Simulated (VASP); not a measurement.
Output of a VASP run:

**OSZICAR**
```
       N       E                     dE             d eps       ncg     rms          rms(c)
DAV:   1     0.908620584881E+02    0.90862E+02   -0.10729E+04  3960   0.122E+03
DAV:   2    -0.202364839642E+02   -0.11110E+03   -0.10879E+03  5143   0.255E+02
DAV:   3    -0.256090928384E+02   -0.53726E+01   -0.53607E+01  5437   0.506E+01
DAV:   4    -0.256743734270E+02   -0.65281E-01   -0.65261E-01  5320   0.652E+00
DAV:   5    -0.256758095739E+02   -0.14361E-02   -0.14360E-02  5614   0.882E-01    0.528E+01
DAV:   6    -0.241801657303E+02    0.14956E+01   -0.48461E+00  4856   0.112E+01    0.383E+01
DAV:   7    -0.241178300844E+02    0.62336E-01   -0.16906E+00  5353   0.823E+00    0.335E+00
DAV:   8    -0.240603469559E+02    0.57483E-01   -0.26512E-01  4744   0.337E+00    0.195E+00
DAV:   9    -0.240573273206E+02    0.30196E-02   -0.33957E-02  5530   0.116E+00    0.799E-01
DAV:  10    -0.240573505571E+02   -0.23237E-04   -0.27799E-03  5213   0.319E-01    0.315E-01
DAV:  11    -0.240574326445E+02   -0.82087E-04   -0.64399E-04  5276   0.153E-01    0.411E-01
DAV:  12    -0.240573726086E+02    0.60036E-04   -0.22895E-04  4898   0.860E-02    0.632E-02
DAV:  13    -0.240573739407E+02   -0.13322E-05   -0.11391E-05  5704   0.249E-02    0.517E-03
DAV:  14    -0.240573741610E+02   -0.22020E-06   -0.68576E-07  5409   0.557E-03    0.227E-03
DAV:  15    -0.240573741618E+02   -0.84538E-09   -0.60822E-08  4024   0.187E-03
   1 F= -.24057374E+02 E0= -.24057374E+02  d E =-.405584E-13
```

File OUTCAR:
```
------------------------ aborting loop because EDIFF is reached ----------------------------------------
  FORCE on cell =-STRESS in cart. coord.  units (eV):
  Direction    XX          YY          ZZ          XY          YZ          ZX
  --------------------------------------------------------------------------------------
  Total        0.0112674     -0.0000378      0.0753915      0.1943751      0.0244465      0.5597118
  in kB        0.2739866     -0.0009187      1.8332678      4.7265506      0.5944576     13.6103168
  external PRESSURE =       0.7021119 kB  Pullay stress =       0.0000000 kB
  volume of cell :       65.89
      direct lattice vectors                 reciprocal lattice vectors
     1.794354132 -3.107912315  0.000000000     0.278651795 -0.160879700  0.000000000
     1.794354132  3.107912315  0.000000000     0.278651795  0.160879700  0.000000000
     0.000000000  0.000000000  5.907448017     0.000000000  0.000000000  0.169277833
 POSITION                                       TOTAL-FORCE (eV/Angst)
 -----------------------------------------------------------------------------------
      0.00000      0.00000      0.00000        -0.099766     -0.014007     -0.022196
      1.74435      1.03597      1.44599         0.248042      0.015281      0.027323
      1.79435     -1.03597      4.46146        -0.148276     -0.001275     -0.005126
 -----------------------------------------------------------------------------------
    total drift:                                0.000028      0.000020     -0.000004
  FREE ENERGIE OF THE ION-ELECTRON SYSTEM (eV)
  ---------------------------------------------------
  free  energy   TOTEN  =       -24.0573741618 eV

  energy  without entropy=      -24.0573741618  energy(sigma->0) =      -24.05737416
```
(Selected blocks of OUTCAR.)

File POSCAR:
```
HfS2
1
    1.7943541318    -3.1079123147    -0.0000000000
    1.7943541318     3.1079123147     0.0000000000
   -0.0000000000     0.0000000000     5.9074480166
Hf S
1 2
Direct
  0.0000000000   0.0000000000   1.0000000000
  0.3194004102   0.6527344102   0.2447732326
  0.6666670000   0.3333330000   0.7552267674
```

Problem. Write an INCAR and KPOINTS that could have produced this output.

Solution. One answer among several that fit: the input of the run itself, PBEsol GGA, plane waves, VASP's PBE PAW potentials (set 64).

KPOINTS:
```
K-points
0
Gamma
  8 8 4
```

**INCAR**
```
# general
SYSTEM   =  HfS2
PREC     =  Accurate
ENCUT    =  480   # plane-wave cut-off (eV)
LREAL    =  .False.
LASPH    =  .True.   # aspherical one-centre terms

# electronic loop
EDIFF    =  1E-7
NELM     =  100
ALGO     =  Normal
LMAXMIX  =  6   # l cut-off of mixed one-centre charges

# smearing
ISMEAR   =  0   # Gaussian
SIGMA    =  0.05   # width (eV)

# functional
GGA      =  PS

# ions
ISIF     =  2   # forces and stress, cell fixed

# output
LWAVE    =  .False.
LCHARG   =  .False.
```

POTCAR, in this order: Hf_pv S (PBE.64 set). Program: vasp_std.

Without a dispersion term in the relaxation, distances and binding between the weakly bound layers, chains or molecules are unreliable, and so is what depends on them.

The compound is HfS2 in the 1T layered structure. This cell was strained or had an atom moved on purpose.
